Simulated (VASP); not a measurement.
All values below come from PBEsol GGA, VASP's PBE PAW potentials (set 64) (plane waves; VASP 6.6.1).

VASP ran on this input.

**KPOINTS**
```
Automatic mesh
0
Gamma
11 11 11
```

### POSCAR
```
Ge
1
    0.0000000000     2.8319471054     2.8319471054
    2.8319471054     0.0000000000     2.8319471054
    2.8319471054     2.8319471054    -0.0000000000
Ge
2
Direct
  0.0000000000   0.0000000000   0.0000000000
  0.2500000000   0.2500000000   0.2500000000
```

**INCAR**
```
SYSTEM = Ge
PREC = Accurate; ENCUT = 500; LREAL = .FALSE.
LASPH = .TRUE.
EDIFF = 1E-6; NELM = 100; ALGO = Normal
LMAXMIX = 4
ISMEAR = 1; SIGMA = 0.1
GGA = PS
IBRION = 2; NSW = 40; ISIF = 3
EDIFFG = -0.02
LWAVE = .FALSE.; LCHARG = .FALSE.
```

POTCAR, in this order: Ge_d (PBE.64 set). Program: vasp_std.

Output of the run:

**OSZICAR**
```
       N       E                     dE             d eps       ncg     rms          rms(c)
DAV:   1     0.159468812718E+03    0.15947E+03   -0.15131E+04  2040   0.413E+03
DAV:   2     0.106912943924E+02   -0.14878E+03   -0.14650E+03  2016   0.531E+02
DAV:   3    -0.935361240378E+01   -0.20045E+02   -0.19870E+02  2172   0.145E+02
DAV:   4    -0.100125908191E+02   -0.65898E+00   -0.65747E+00  2354   0.300E+01
DAV:   5    -0.100232253077E+02   -0.10634E-01   -0.10633E-01  2240   0.398E+00    0.325E+00
DAV:   6    -0.992295657671E+01    0.10027E+00   -0.39190E-02  2392   0.267E+00    0.187E+00
DAV:   7    -0.987109719097E+01    0.51859E-01   -0.74341E-02  2098   0.285E+00    0.161E-01
DAV:   8    -0.987216708886E+01   -0.10699E-02   -0.81234E-03  2260   0.148E+00    0.483E-02
DAV:   9    -0.987225696905E+01   -0.89880E-04   -0.34014E-04  2440   0.334E-01    0.147E-02
DAV:  10    -0.987226918536E+01   -0.12216E-04   -0.26264E-05  2308   0.624E-02    0.553E-03
DAV:  11    -0.987227061956E+01   -0.14342E-05   -0.24336E-06  1856   0.164E-02    0.142E-03
DAV:  12    -0.987227042502E+01    0.19454E-06   -0.85209E-07  1108   0.193E-02
   1 F= -.98722704E+01 E0= -.98722885E+01  d E =-.987227E+01
       N       E                     dE             d eps       ncg     rms          rms(c)
DAV:   1    -0.988333950608E+01   -0.11069E-01   -0.15729E-01  2664   0.835E+00    0.615E-01
DAV:   2    -0.987518748965E+01    0.81520E-02   -0.11454E-02  2610   0.223E+00    0.306E-01
DAV:   3    -0.987259257773E+01    0.25949E-02   -0.44440E-03  2640   0.123E+00    0.716E-02
DAV:   4    -0.987240072174E+01    0.19186E-03   -0.52238E-04  2570   0.482E-01    0.151E-02
DAV:   5    -0.987239746669E+01    0.32551E-05   -0.40830E-05  2396   0.127E-01    0.112E-02
DAV:   6    -0.987239654453E+01    0.92216E-06   -0.28819E-06  1692   0.359E-02
   2 F= -.98723965E+01 E0= -.98724176E+01  d E =-.126120E-03
       N       E                     dE             d eps       ncg     rms          rms(c)
DAV:   1    -0.987361328211E+01   -0.12158E-02   -0.16771E-02  2662   0.270E+00    0.203E-01
DAV:   2    -0.987272759122E+01    0.88569E-03   -0.12470E-03  2614   0.740E-01    0.101E-01
DAV:   3    -0.987244975171E+01    0.27784E-03   -0.46914E-04  2642   0.399E-01    0.239E-02
DAV:   4    -0.987243248265E+01    0.17269E-04   -0.54946E-05  2572   0.156E-01    0.497E-03
DAV:   5    -0.987243180301E+01    0.67964E-06   -0.39644E-06  1724   0.402E-02
   3 F= -.98724318E+01 E0= -.98724526E+01  d E =-.161378E-03
```

File OUTCAR:
```
------------------------ aborting loop because EDIFF is reached ----------------------------------------
  FORCE on cell =-STRESS in cart. coord.  units (eV):
  Direction    XX          YY          ZZ          XY          YZ          ZX
  --------------------------------------------------------------------------------------
  Total        0.0394615      0.0394615      0.0394615      0.0000000      0.0000000      0.0000000
  in kB        1.3863046      1.3863046      1.3863046      0.0000000      0.0000000      0.0000000
  external PRESSURE =       1.3863046 kB  Pullay stress =       0.0000000 kB
  volume of cell :       45.61
      direct lattice vectors                 reciprocal lattice vectors
    -0.000000000  2.835732531  2.835732531    -0.176321284  0.176321284  0.176321284
     2.835732531  0.000000000  2.835732531     0.176321284 -0.176321284  0.176321284
     2.835732531  2.835732531  0.000000000     0.176321284  0.176321284 -0.176321284
 POSITION                                       TOTAL-FORCE (eV/Angst)
 -----------------------------------------------------------------------------------
      0.00000      0.00000      0.00000        -0.000000     -0.000000     -0.000000
      1.41787      1.41787      1.41787         0.000000      0.000000      0.000000
 -----------------------------------------------------------------------------------
    total drift:                                0.000000     -0.000000      0.000000
  FREE ENERGIE OF THE ION-ELECTRON SYSTEM (eV)
  ---------------------------------------------------
  free  energy   TOTEN  =        -9.8724318030 eV

  energy  without entropy=       -9.8724941197  energy(sigma->0) =       -9.87245258

 reached required accuracy - stopping structural energy minimisation
```
(Selected blocks of OUTCAR.)

CONTCAR:
```
Ge
   1.00000000000000
    -0.0000000000000000    2.8357325312634125    2.8357325312634125
     2.8357325312634125    0.0000000000000000    2.8357325312634125
     2.8357325312634125    2.8357325312634125    0.0000000000000000
  Ge
     2
Direct
     0.0000000000000000    0.0000000000000000    0.0000000000000000
     0.2500000000000000    0.2500000000000000    0.2500000000000000
```

### OUTCAR
```
 val. band max:        4.7913717114   @ k =   0.0000   0.0000   0.0000

 cond. band min:       4.9093843404   @ k =   0.4545   0.0000   0.0000


 Fermi energy:         4.8131930568

 k-point     1 :       0.0000    0.0000    0.0000
  band No.  band energies     occupation
      1     -19.9624      2.00000
      2     -19.9624      2.00000
      3     -19.9624      2.00000
      4     -19.9263      2.00000
      5     -19.9263      2.00000
      6     -19.7181      2.00000
      7     -19.7181      2.00000
      8     -19.7181      2.00000
      9     -19.7053      2.00000
     10     -19.7053      2.00000
     11      -7.9501      2.00000
     12       4.7192      2.03544
     13       4.7914      1.35990
     14       4.7914      1.35976
     15       4.7914      1.35976
     16       7.3204      0.00000
     17       7.3204      0.00000
     18       7.3204      0.00000

 k-point     2 :       0.0909    0.0000    0.0000
  band No.  band energies     occupation
      1     -19.9673      2.00000
      2     -19.9673      2.00000
      3     -19.9611      2.00000
      4     -19.9198      2.00000
      5     -19.9198      2.00000
      6     -19.7259      2.00000
      7     -19.7259      2.00000
      8     -19.7198      2.00000
      9     -19.6986      2.00000
     10     -19.6986      2.00000
     11      -7.8496      2.00000
     12       3.0752      2.00000
     13       4.5970      2.00917
     14       4.5971      2.00917
     15       5.7230     -0.00000
     16       7.5800      0.00000
     17       7.5800      0.00000
     18       7.7762      0.00000

 k-point     3 :       0.1818    0.0000    0.0000
  band No.  band energies     occupation
      1     -19.9754      2.00000
      2     -19.9754      2.00000
      3     -19.9574      2.00000
      4     -19.9071      2.00000
      5     -19.9071      2.00000
      6     -19.7369      2.00000
      7     -19.7369      2.00000
      8     -19.7241      2.00000
      9     -19.6900      2.00000
...
```

The compound is Ge in the diamond structure. This run relaxes it. Symmetry was kept, so distortions that lower it aren't found.
